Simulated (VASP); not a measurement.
Given:

```
Nb3Sn
1.0
    5.25278     0.00000     0.00000
    0.00000     5.25278     0.00000
    0.00000     0.00000     5.25278
Nb Sn
6 2
Direct
  0.25000   0.00000   0.50000
  0.50000   0.25000   0.00000
  0.50000   0.75000   0.00000
  0.75000   0.00000   0.50000
  0.00000   0.50000   0.75000
  0.00000   0.50000   0.25000
  0.50000   0.50000   0.50000
  0.00000   0.00000   0.00000
```

All values below come from PBEsol GGA, VASP's PBE PAW potentials (set 64) (plane waves; VASP). Run with 480 eV cut-off, 8×8×8 Γ-centred mesh, first-order Methfessel-Paxton smearing of 0.10 eV, potentials Nb_sv Sn_d.

Unless said otherwise, spin-orbit coupling is left out, though it shifts the bands of the heavy elements here.

Each row applies one change to this cell, which was relaxed at other settings and keeps the small stress of the first row; at a fixed cut-off the stress holds a Pulay part, so it need not integrate to ΔE exactly. Stress is in GPa, positive when the cell is compressed.

| change | ΔE (meV/atom) | σxx | σyy | σzz | largest shear component, with its sign (GPa) | largest force (eV/Å) |
|---|---|---|---|---|---|---|
| none | 0.0 | 0.30 | 0.30 | 0.30 | 0.00 | 0.000 |
| isotropic strain of +0.5 % | 1.4 | -2.28 | -2.28 | -2.28 | 0.00 | 0.000 |
| isotropic strain of -0.5 % | 3.1 | 3.07 | 3.07 | 3.07 | 0.00 | 0.000 |
| isotropic strain of +1.0 % | ___ | ___ | ___ | ___ | ___ | ___ |
| isotropic strain of -1.0 % | 11.0 | 6.03 | 6.03 | 6.03 | 0.00 | 0.000 |
| isotropic strain of +1.5 % | 16.9 | -6.95 | -6.95 | -6.95 | 0.00 | 0.000 |
| isotropic strain of -1.5 % | 23.9 | 9.18 | 9.18 | 9.18 | 0.00 | 0.000 |
| isotropic strain of +2.0 % | 30.7 | -9.05 | -9.05 | -9.05 | 0.00 | 0.000 |
| isotropic strain of -2.0 % | 41.9 | 12.54 | 12.54 | 12.54 | 0.00 | 0.000 |
| isotropic strain of +2.5 % | 48.2 | -11.01 | -11.01 | -11.01 | 0.00 | 0.000 |
| isotropic strain of -2.5 % | 65.4 | 16.13 | 16.13 | 16.13 | 0.00 | 0.000 |
| isotropic strain of +3.0 % | 69.2 | -12.83 | -12.83 | -12.83 | 0.00 | 0.000 |
| isotropic strain of -3.0 % | ___ | ___ | ___ | ___ | ___ | ___ |

What belongs in the gaps?

- isotropic strain of -3.0 %, ΔE (meV/atom): 94.6
- isotropic strain of -3.0 %, σxx: 19.95
- isotropic strain of -3.0 %, σyy: 19.95
- isotropic strain of -3.0 %, σzz: 19.95
- isotropic strain of -3.0 %, largest shear component, with its sign (GPa): 0.00
- isotropic strain of -3.0 %, largest force (eV/Å): 0.000
- isotropic strain of +1.0 %, ΔE (meV/atom): 7.1
- isotropic strain of +1.0 %, σxx: -4.70
- isotropic strain of +1.0 %, σyy: -4.70
- isotropic strain of +1.0 %, σzz: -4.70
- isotropic strain of +1.0 %, largest shear component, with its sign (GPa): 0.00
- isotropic strain of +1.0 %, largest force (eV/Å): 0.000

Failed runs are left out, and for metals the shear rows, which the mesh's noise covers.

The compound is Nb3Sn in the A15 structure.
